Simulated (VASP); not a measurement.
# GaS monolayer and its bilayer, part 2 of 9

Aim: relax GaS monolayer, place its levels against the vacuum, then find how two sheets stack and bind.

VASP 6.6.1, plane waves and PAW; the level of theory is named at each step.

So far: Set-up; Relaxing the monolayer.

## (2) Relaxing the monolayer (continued)

Level of this step: r2SCAN with rVV10; plane waves and PAW (Ga, S) (VASP).

OUTCAR, selected parts (step 2):

```text
ion  position               nearest neighbor table
   1  0.333  0.667  0.444-   3 2.37   3 2.37   3 2.37   2 2.47
   2  0.333  0.667  0.556-   4 2.37   4 2.37   4 2.37   1 2.47
   3  0.667  0.333  0.394-   1 2.37   1 2.37   1 2.37
   4  0.667  0.333  0.606-   2 2.37   2 2.37   2 2.37

  LATTYP: Found a hexagonal cell.
 ALAT       =     3.6400000000
 C/A-ratio  =     6.0439560440

 Subroutine GETGRP returns: Found 12 space group operations
 (whereof 12 operations were pure point group operations)

The static configuration has the point symmetry D_3h.

 Found     19 irreducible k-points:

   k-points           NKPTS =     19   k-points in BZ     NKDIM =     19   number of bands    NBANDS=     15

   dimension x,y,z NGX =    18 NGY =   18 NGZ =  108
   dimension x,y,z NGXF=    36 NGYF=   36 NGZF=  216

   ENCUT  =  350.0 eV  25.72 Ry    5.07 a.u.   5.55  5.55 33.56*2*pi/ulx,y,z

   NELECT =      18.0000    total number of electrons

 k-points in reciprocal lattice and weights: Automatic mesh
   0.00000000  0.00000000  0.00000000       0.007
   0.08333333 -0.00000000  0.00000000       0.042
   0.16666667  0.00000000  0.00000000       0.042
   0.25000000  0.00000000  0.00000000       0.042
   0.33333333  0.00000000  0.00000000       0.042
   0.41666667  0.00000000  0.00000000       0.042
   0.50000000  0.00000000  0.00000000       0.021
   0.08333333  0.08333333  0.00000000       0.042
   0.16666667  0.08333333  0.00000000       0.083
[...]
0.33333333  0.25000000  0.00000000       0.083
   0.33333333  0.33333333  0.00000000       0.014

 dipolmoment           0.000000      0.000000      0.000000 electrons x Angstroem

 average (electrostatic) potential at core
       1 -23.5035       2 -23.5035       3 -97.2539       4 -97.2539

 E-fermi :  -3.4716

 k-point     1 :       0.0000    0.0000    0.0000
  band No.  band energies     occupation
    ...
      5      -4.5249      2.00000
      6      -4.5249      2.00000
      7      -4.4224      2.00000
      8      -4.4224      2.00000
      9      -3.7010      2.00000
     10      -0.4017      0.00000
     11       0.6341      0.00000
     12       2.1714      0.00000
     13       2.1714      0.00000
     14       2.8238      0.00000
    ...

 k-point     2 :       0.0833   -0.0000    0.0000
  band No.  band energies     occupation
    ...
      5      -5.0389      2.00000
      6      -4.9089      2.00000
      7      -4.6421      2.00000
      8      -4.5266      2.00000
      9      -3.6371      2.00000
     10      -0.0106      0.00000
     11       1.0012      0.00000
     12       1.8540      0.00000
     13       2.3141      0.00000
     14       2.8921      0.00000
    ...

 k-point     3 :       0.1667    0.0000    0.0000
  band No.  band energies     occupation
    ...
      5      -6.0487      2.00000
      6      -5.7688      2.00000
      7      -4.9349      2.00000
      8      -4.7897      2.00000
      9      -3.6068      2.00000
     10       0.5229      0.00000
     11       0.7022      0.00000
     12       2.2477      0.00000
     13       2.6129      0.00000
     14       2.7298      0.00000
    ...

  Total        0.0017703      0.0017703     -0.0293313      0.0000000     -0.0000000     -0.0000000
  in kB        0.0115987      0.0115987     -0.1921723      0.0000000     -0.0000000     -0.0000000
  external PRESSURE =      -0.0563250 kB  Pullay stress =       0.0000000 kB

  energy-cutoff  :      350.00
  volume of cell :      244.54
      direct lattice vectors                 reciprocal lattice vectors
     3.582602690  0.000000000  0.000000000     0.279126681  0.161153865  0.000000000
    -1.791301345  3.102624941  0.000000000     0.000000000  0.322307729  0.000000000
     0.000000000  0.000000000 22.000000000     0.000000000  0.000000000  0.045454545

 POSITION                                       TOTAL-FORCE (eV/Angst)
 -----------------------------------------------------------------------------------
     -0.00000      2.06842      9.78197        -0.000000     -0.000000     -0.004927
     -0.00000      2.06842     12.21803        -0.000000     -0.000000      0.004927
      1.79130      1.03421      8.69848         0.000000      0.000000      0.001690
      1.79130      1.03421     13.30152         0.000000     -0.000000     -0.001690
 -----------------------------------------------------------------------------------
    total drift:                               -0.000006      0.000003      0.000000

  FREE ENERGIE OF THE ION-ELECTRON SYSTEM (eV)
  ---------------------------------------------------
  free  energy   TOTEN  =       -41.4201483042 eV

  energy  without entropy=      -41.4201483041  energy(sigma->0) =      -41.42014830

 reached required accuracy - stopping structural energy minimisation

 vacuum level on the upper side and lower side of the slab         2.977         2.977

 total charge
# of ion       s       p       d       tot
------------------------------------------
    1        1.076   1.201   0.178   2.455
    2        1.076   1.201   0.178   2.455
    3        1.335   2.401   0.000   3.736
    4        1.335   2.401   0.000   3.736
--------------------------------------------------
tot          4.822   7.204   0.355  12.381

[... 3 further parts left out ...]
```

CONTCAR:

```
GaS
   1.00000000000000
     3.5826026901346903    0.0000000000000000    0.0000000000000000
    -1.7913013450673452    3.1026249413465870    0.0000000000000000
     0.0000000000000000    0.0000000000000000   22.0000000000000000
  Ga              S
     2     2
Direct
     0.3333333332999970    0.6666666667000030    0.4446350953991889
     0.3333333332999970    0.6666666667000030    0.5553649046008108
     0.6666666667000030    0.3333333332999970    0.3953855114591818
     0.6666666667000030    0.3333333332999970    0.6046144885408183
```

The gap is read on the k-mesh alone, so it is an upper bound where the band edges lie off the mesh. The PAW data sets were made with PBE, which is usual practice but a small mismatch for other functionals. The data set Ga keeps the semicore shell frozen, which is cheaper and a little less accurate. The run keeps the 12 symmetry operations of its start, so it cannot find a distortion of lower symmetry.

Step by step:

```tsv
step	energy less that of the first step (eV)	largest force (eV/Å)	pressure (GPa)	volume (Å³)
1	0.0000	0.3261	-1.05	252.44
2	-0.0286	0.3727	0.06	243.67
3	-0.0302	0.2812	-0.16	245.29
4	-0.0343	0.0984	-0.09	244.26
5	-0.0347	0.0552	-0.06	243.81
6	-0.0347	0.0594	-0.06	243.75
7	-0.0350	0.0469	-0.04	243.85
8	-0.0355	0.0106	0.01	244.13
9	-0.0356	0.0114	0.03	244.24
10	-0.0355	0.0365	-0.06	245.06
11	-0.0356	0.0049	-0.01	244.54
```

```tsv
cell as run	before	after	change
a (Å)	3.640	3.583	-1.6 %
b (Å)	3.640	3.583	-1.6 %
```

The atoms that moved most (Å, along periodic axes as changes of fractional coordinates times the final cell, across vacuum about the mean position):

```tsv
atom	dx	dy	dz	length
S4	0.000	0.000	-0.023	0.023
S3	0.000	0.000	0.023	0.023
Ga1	0.000	0.000	0.017	0.017
Ga2	0.000	0.000	-0.017	0.017
```

Final coordinates:

```xyz
4
Lattice="3.5826 0.0000 0.0000 -1.7913 3.1026 0.0000 0.0000 0.0000 22.0000" Properties=species:S:1:pos:R:3
Ga    0.0000    2.0684    9.7820
Ga    0.0000    2.0684   12.2180
S     1.7913    1.0342    8.6985
S     1.7913    1.0342   13.3015
```

This step gave:

```
electronic cycles              : 88
electrons                      : 18
free energy (TOTEN)            : -41.42 eV
Fermi energy                   : -3.472 eV
metallic                       : no
dipole moment                  : 0, 0, 0 e·Å
gap on the k-mesh              : 2.828 eV
least direct gap on the k-mesh : 3.299 eV
```

The run ended after 11 ionic steps, 0.036 eV below its first step, once forces and stress met EDIFFG = -0.015.

## (3) A second relaxation

The plane waves were chosen for the start cell, so the relaxation is repeated from its end.

INCAR

```
SYSTEM = GaS
PREC = Normal
ENCUT = 350
EDIFF = 1E-06
NELM = 120
ISMEAR = 0
SIGMA = 0.03
LREAL = .FALSE.
ALGO = Normal
METAGGA = R2SCAN
LUSE_VDW = .TRUE.
IVDW_NL = 2
BPARAM = 11.95
CPARAM = 0.0093
LASPH = .TRUE.
NBANDS = 15
LORBIT = 11
LWAVE = .FALSE.
LCHARG = .FALSE.
KPAR = 4
IBRION = 2
NSW = 30
ISIF = 3
EDIFFG = -0.015
POTIM = 0.4
IDIPOL = 3
LDIPOL = .TRUE.
DIPOL = 0.5 0.5 0.5
LATTICE_CONSTRAINTS = .TRUE. .TRUE. .FALSE.
```

POSCAR

```
GaS
1.0
    3.5826026901      0.0000000000      0.0000000000
   -1.7913013451      3.1026249413      0.0000000000
    0.0000000000      0.0000000000     22.0000000000
Ga S
2 2
Direct
    0.3333333333      0.6666666667      0.4446350954
    0.3333333333      0.6666666667      0.5553649046
    0.6666666667      0.3333333333      0.3953855115
    0.6666666667      0.3333333333      0.6046144885
```

KPOINTS

```
Automatic mesh
0
Gamma
12 12 1
0 0 0
```

The projector-augmented-wave data sets are Ga and S (PBE family, release 64).

Started as:

```console
mpirun -np 4 vasp_std
```

What it wrote:

```text
[banner, memory and clock lines left out]
running    4 mpi-ranks, on    1 nodes
 distrk:  each k-point on    1 cores,    4 groups
 distr:  one band on    1 cores,    1 groups

 POSCAR found type information on POSCAR GaS
 POSCAR found :  2 types and       4 ions
 [... a notice as in an earlier step ...]

 [... a notice as in an earlier step ...]

 LDA part: xc-table for (None), standard interpolation
 POSCAR, INCAR and KPOINTS ok, starting setup
 FFT: planning ... GRIDC
 FFT: planning ... GRID_SOFT
 FFT: planning ... GRID
 WAVECAR not read
 entering main loop
       N       E                     dE             d eps       ncg     rms          rms(c)
Total rVV10 correction in eV:      0.5347773    23.5777878
Total rVV10 correction in eV:      0.5347773    23.5777878
Total rVV10 correction in eV:      0.5347773    23.5777878
Total rVV10 correction in eV:      0.5347773    23.5777878
DAV:   1     0.821438616459E+02    0.82144E+02   -0.49568E+03   570   0.637E+02
DAV:   2    -0.309313807836E+02   -0.11308E+03   -0.10769E+03   851   0.143E+02
DAV:   3    -0.441271691772E+02   -0.13196E+02   -0.13076E+02   766   0.584E+01
DAV:   4    -0.444517796215E+02   -0.32461E+00   -0.32402E+00   775   0.111E+01
DAV:   5    -0.444603397967E+02   -0.85602E-02   -0.85595E-02   809   0.180E+00    0.954E+00
Total rVV10 correction in eV:      0.5464314    23.5780711
Total rVV10 correction in eV:      0.5464314    23.5780711
Total rVV10 correction in eV:      0.5464314    23.5780711
Total rVV10 correction in eV:      0.5464314    23.5780711
DAV:   6    -0.414102530124E+02    0.30501E+01   -0.10915E+00   710   0.671E+00    0.753E+00
Total rVV10 correction in eV:      0.5655724    23.5789577
Total rVV10 correction in eV:      0.5655724    23.5789577
Total rVV10 correction in eV:      0.5655724    23.5789577
Total rVV10 correction in eV:      0.5655724    23.5789577
DAV:   7    -0.414313145931E+02   -0.21062E-01   -0.53975E-01   780   0.413E+00    0.106E+00
Total rVV10 correction in eV:      0.5622001    23.5787435
Total rVV10 correction in eV:      0.5622001    23.5787435
Total rVV10 correction in eV:      0.5622001    23.5787435
Total rVV10 correction in eV:      0.5622001    23.5787435
DAV:   8    -0.414151376321E+02    0.16177E-01   -0.65265E-02   682   0.153E+00    0.980E-01
Total rVV10 correction in eV:      0.5642236    23.5787150
Total rVV10 correction in eV:      0.5642236    23.5787150
Total rVV10 correction in eV:      0.5642236    23.5787150
Total rVV10 correction in eV:      0.5642236    23.5787150
DAV:   9    -0.414174388509E+02   -0.23012E-02   -0.53663E-03   738   0.464E-01    0.191E-01
Total rVV10 correction in eV:      0.5655864    23.5786017
Total rVV10 correction in eV:      0.5655864    23.5786017
Total rVV10 correction in eV:      0.5655864    23.5786017
Total rVV10 correction in eV:      0.5655864    23.5786017
DAV:  10    -0.414183174815E+02   -0.87863E-03   -0.58533E-04   682   0.181E-01    0.615E-02
Total rVV10 correction in eV:      0.5661919    23.5784523
Total rVV10 correction in eV:      0.5661919    23.5784523
Total rVV10 correction in eV:      0.5661919    23.5784523
Total rVV10 correction in eV:      0.5661919    23.5784523
DAV:  11    -0.414190268558E+02   -0.70937E-03   -0.29135E-04   689   0.112E-01    0.534E-02
Total rVV10 correction in eV:      0.5667078    23.5783650
Total rVV10 correction in eV:      0.5667078    23.5783650
Total rVV10 correction in eV:      0.5667078    23.5783650
Total rVV10 correction in eV:      0.5667078    23.5783650
DAV:  12    -0.414192597720E+02   -0.23292E-03   -0.56034E-05   738   0.534E-02    0.308E-02
Total rVV10 correction in eV:      0.5672770    23.5781333
Total rVV10 correction in eV:      0.5672770    23.5781333
Total rVV10 correction in eV:      0.5672770    23.5781333
Total rVV10 correction in eV:      0.5672770    23.5781333
DAV:  13    -0.414195549191E+02   -0.29515E-03   -0.10346E-04   682   0.603E-02    0.226E-02
Total rVV10 correction in eV:      0.5674315    23.5780264
Total rVV10 correction in eV:      0.5674315    23.5780264
Total rVV10 correction in eV:      0.5674315    23.5780264
Total rVV10 correction in eV:      0.5674315    23.5780264
DAV:  14    -0.414196963793E+02   -0.14146E-03   -0.12834E-05   759   0.234E-02    0.866E-03
Total rVV10 correction in eV:      0.5676795    23.5778597
Total rVV10 correction in eV:      0.5676795    23.5778597
Total rVV10 correction in eV:      0.5676795    23.5778597
Total rVV10 correction in eV:      0.5676795    23.5778597
DAV:  15    -0.414198971153E+02   -0.20074E-03   -0.34119E-05   717   0.302E-02    0.664E-03
Total rVV10 correction in eV:      0.5677256    23.5777994
Total rVV10 correction in eV:      0.5677256    23.5777994
Total rVV10 correction in eV:      0.5677256    23.5777994
Total rVV10 correction in eV:      0.5677256    23.5777994
DAV:  16    -0.414199636030E+02   -0.66488E-04   -0.11038E-05   731   0.164E-02    0.601E-03
Total rVV10 correction in eV:      0.5677371    23.5777893
Total rVV10 correction in eV:      0.5677371    23.5777893
Total rVV10 correction in eV:      0.5677371    23.5777893
Total rVV10 correction in eV:      0.5677371    23.5777893
DAV:  17    -0.414199805498E+02   -0.16947E-04   -0.59697E-06   686   0.134E-02    0.390E-03
Total rVV10 correction in eV:      0.5677189    23.5777946
Total rVV10 correction in eV:      0.5677189    23.5777946
Total rVV10 correction in eV:      0.5677189    23.5777946
Total rVV10 correction in eV:      0.5677189    23.5777946
DAV:  18    -0.414199910859E+02   -0.10536E-04   -0.59024E-06   643   0.119E-02    0.167E-03
Total rVV10 correction in eV:      0.5677115    23.5778021
Total rVV10 correction in eV:      0.5677115    23.5778021
Total rVV10 correction in eV:      0.5677115    23.5778021
Total rVV10 correction in eV:      0.5677115    23.5778021
DAV:  19    -0.414199979802E+02   -0.68943E-05   -0.68370E-07   614   0.659E-03    0.171E-03
Total rVV10 correction in eV:      0.5677088    23.5778135
Total rVV10 correction in eV:      0.5677088    23.5778135
Total rVV10 correction in eV:      0.5677088    23.5778135
Total rVV10 correction in eV:      0.5677088    23.5778135
Total rVV10 correction in eV:      0.5677088    23.5778084
Total rVV10 correction in eV:      0.5677088    23.5778084
Total rVV10 correction in eV:      0.5677088    23.5778084
Total rVV10 correction in eV:      0.5677088    23.5778084
DAV:  21    -0.414200035293E+02   -0.29363E-05   -0.22027E-07   558   0.375E-03    0.455E-04
Total rVV10 correction in eV:      0.5677079    23.5778077
Total rVV10 correction in eV:      0.5677079    23.5778077
Total rVV10 correction in eV:      0.5677079    23.5778077
Total rVV10 correction in eV:      0.5677079    23.5778077
DAV:  22    -0.414200043266E+02   -0.79726E-06   -0.11920E-07   509   0.334E-03
Total rVV10 correction in eV:      0.5677085    23.5778049
Total rVV10 correction in eV:      0.5677085    23.5778049
Total rVV10 correction in eV:      0.5677085    23.5778049
Total rVV10 correction in eV:      0.5677085    23.5778049
Total rVV10 correction in eV:      0.5677080    23.5778067
Total rVV10 correction in eV:      0.5677080    23.5778067
Total rVV10 correction in eV:      0.5677080    23.5778067
Total rVV10 correction in eV:      0.5677080    23.5778067
   1 F= -.41420004E+02 E0= -.41420004E+02  d E =-.414200E+02
 curvature:   0.00 expect dE= 0.000E+00 dE for cont linesearch  0.000E+00
 trial: gam= 0.00000 g(F)=  0.339E-05 g(S)=  0.101E-05 ort = 0.000E+00 (trialstep = 0.100E+01)
 search vector abs. value=  0.439E-05
 reached required accuracy - stopping structural energy minimisation
```

The job ended after 52 s (4 MPI ranks of Intel Xeon 6975P-C (Granite Rapids), shared host; peak memory 1.2 GiB).

From OUTCAR (step 3):

```text
  LATTYP: Found a hexagonal cell.
 ALAT       =     3.5826026901
 C/A-ratio  =     6.1407869929

The static configuration has the point symmetry D_3h.

 Found     19 irreducible k-points:

   dimension x,y,z NGX =    16 NGY =   16 NGZ =  108
   dimension x,y,z NGXF=    32 NGYF=   32 NGZF=  216

   ENCUT  =  350.0 eV  25.72 Ry    5.07 a.u.   5.46  5.46 33.56*2*pi/ulx,y,z

   NELECT =      18.0000    total number of electrons

 E-fermi :  -3.4703

 k-point     1 :       0.0000    0.0000    0.0000
  band No.  band energies     occupation
    ...
      5      -4.5242      2.00000
      6      -4.5242      2.00000
      7      -4.4217      2.00000
      8      -4.4217      2.00000
      9      -3.7008      2.00000
     10      -0.4011      0.00000
     11       0.6351      0.00000
     12       2.1723      0.00000
     13       2.1723      0.00000
     14       2.8235      0.00000
    ...

 k-point     2 :       0.0833   -0.0000    0.0000
  band No.  band energies     occupation
    ...
      5      -5.0383      2.00000
      6      -4.9082      2.00000
      7      -4.6414      2.00000
      8      -4.5259      2.00000
      9      -3.6369      2.00000
     10      -0.0099      0.00000
     11       1.0020      0.00000
     12       1.8548      0.00000
     13       2.3149      0.00000
     14       2.8975      0.00000
    ...

  Total        0.0072191      0.0072191     -0.0311478     -0.0000000     -0.0000000     -0.0000000
  in kB        0.0472978      0.0472978     -0.2040736     -0.0000000     -0.0000000     -0.0000000
  external PRESSURE =      -0.0364926 kB  Pullay stress =       0.0000000 kB

 POSITION                                       TOTAL-FORCE (eV/Angst)
 -----------------------------------------------------------------------------------
     -0.00000      2.06842      9.78197         0.000000      0.000000     -0.005798
     -0.00000      2.06842     12.21803         0.000000      0.000000      0.005798
      1.79130      1.03421      8.69848        -0.000000     -0.000000      0.003207
      1.79130      1.03421     13.30152        -0.000000     -0.000000     -0.003207
 -----------------------------------------------------------------------------------
    total drift:                                0.000010     -0.000006      0.000000

  FREE ENERGIE OF THE ION-ELECTRON SYSTEM (eV)
  ---------------------------------------------------
  free  energy   TOTEN  =       -41.4200043266 eV

  energy  without entropy=      -41.4200043266  energy(sigma->0) =      -41.42000433

 vacuum level on the upper side and lower side of the slab         2.959         2.959

[... 6 parts as in an earlier step ...]

[... 7 further parts left out ...]
```

Little changed from the start: no atom moved by 0.005 Å and no cell edge by 0.1 %.

This step gave:

```
electronic cycles              : 22
Fermi energy                   : -3.470 eV
gap on the k-mesh              : 2.829 eV
least direct gap on the k-mesh : 3.300 eV
```

The start already met the threshold, so nothing moved.

(Part 2 of 9 ends here.)

[Lines on the potential files, build, host, timing and source positions are cut from VASP's logs without a mark.]

[Logs are printed without paths, hosts, clocks, repeated set-up lines and the standing remarks that a program may print on its own settings, such as how far it seeks lower states.]

[Hosts, paths, dates, database ids (printed as entryN), source tags and the programs' standing remarks are cut or masked in the printed files.]

[Runs that stopped without an error message from VASP are left out.]

[In band tables of VASP the shares of atoms and orbitals are scaled to a sum of 1 inside the atoms' spheres.]
